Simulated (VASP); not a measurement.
Consider the following.

```
Pd
1.0
    6.82969     0.00000     0.00000
    0.00000     2.78821     0.00000
    0.00000     0.00000    24.86348
Pd
12
Direct
  0.67130   0.25000   0.32691
  0.00112   0.75000   0.35497
  0.33176   0.25000   0.38284
  0.66417   0.75000   0.42109
  0.00222   0.25000   0.45163
  0.33343   0.75000   0.48288
  0.66657   0.25000   0.51712
  0.99778   0.75000   0.54837
  0.33583   0.25000   0.57891
  0.66824   0.75000   0.61716
  0.99888   0.25000   0.64503
  0.32870   0.75000   0.67309
```

The numbers are results of PBE GGA, VASP's PBE PAW potentials (set 64) (plane waves; VASP), not measurements. Settings: PREC = Normal, 400 eV cut-off, 4×10×1 Γ-centred mesh, first-order Methfessel-Paxton smearing of 0.10 eV, potentials Pd.

**Question.** Predict the energy per atom (σ→0), band gap (on the k-mesh) with the smallest direct gap where there is one.

**Answer.** 
| Item | Value |
|---|---|
| band gap (on the k-mesh) | none (metal, semimetal or under 0.01 eV) |
| energy per atom (σ→0) | -4.917 eV/atom |

The absolute energy has meaning only against runs of the same code, potentials and settings.

The cell is a thin slab with vacuum, built from Pd (fcc): (211) face.
